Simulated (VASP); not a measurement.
Level of theory: LDA (Ceperley-Alder, Perdew-Zunger), VASP's LDA PAW potentials (set 64) (plane waves; VASP).

VASP ran on this input.

**POSCAR**
```
LiI
1
    0.0000000000     6.0286300000     6.0286300000
    3.0143150000     0.0000000000     3.0143150000
    3.0143150000     3.0143150000     0.0000000000
Li I
2 2
Direct
  0.0000000000   0.0000000000   0.0000000000
  0.5000000000   0.0000000000   0.0000000000
  0.2500000000   0.5000000000   0.5000000000
  0.7500000000   0.5000000000   0.5000000000
```

File KPOINTS:
```
Automatic mesh
0
Gamma
3 5 5
0 0 0
```

**INCAR**
```
ALGO = Normal
EDIFF = 1E-6
ENCUT = 400
ISIF = 2
ISMEAR = 0
LASPH = .TRUE.
LCHARG = .FALSE.
LMAXMIX = 4
LREAL = .FALSE.
LWAVE = .FALSE.
NELM = 100
PREC = Accurate
SIGMA = 0.01
SYSTEM = LiI
```

POTCAR, in this order: Li_sv I (LDA.64 set). Program: vasp_std.

At this cut-off the stress carries a Pulay error, which pulls relaxed volumes low. Gaps are read on the run's mesh, which can miss a band edge. Unless said otherwise, spin-orbit coupling is left out, though it shifts the bands of the heavy elements here.

Problem. Predict the energy per atom (σ→0), pressure, band gap (on the k-mesh).

Solution. 
```
Property                          Result
------------------------  --------------
energy per atom (σ→0)     -3.281 eV/atom
band gap (on the k-mesh)         4.13 eV
pressure                       -2.80 GPa
```

OSZICAR:
```
...
DAV:   5    -0.131662441961E+02   -0.15825E-01   -0.15824E-01  1046   0.205E+00    0.318E+00
DAV:   6    -0.131268768930E+02    0.39367E-01   -0.47867E-02   924   0.113E+00    0.203E+00
DAV:   7    -0.131234383311E+02    0.34386E-02   -0.60212E-02  1006   0.124E+00    0.274E-01
DAV:   8    -0.131227578611E+02    0.68047E-03   -0.74928E-03   876   0.617E-01    0.490E-02
DAV:   9    -0.131227820533E+02   -0.24192E-04   -0.14632E-04   954   0.931E-02    0.286E-02
DAV:  10    -0.131227921337E+02   -0.10080E-04   -0.10631E-05  1064   0.247E-02    0.124E-02
DAV:  11    -0.131227924078E+02   -0.27408E-06   -0.67086E-07   690   0.686E-03
   1 F= -.13122792E+02 E0= -.13122792E+02  d E =-.413160E-35
```

The structure comes from a computed database's LiI entry; how it stands against other phases isn't given here. The cell was not relaxed at this level. The run is one of a series of settings (here a 2×1×1 supercell of rocksalt LiI on a 3×5×5 Γ-centred mesh, against the primitive cell on a 5×5×5 mesh in the base run), some of them coarse on purpose.
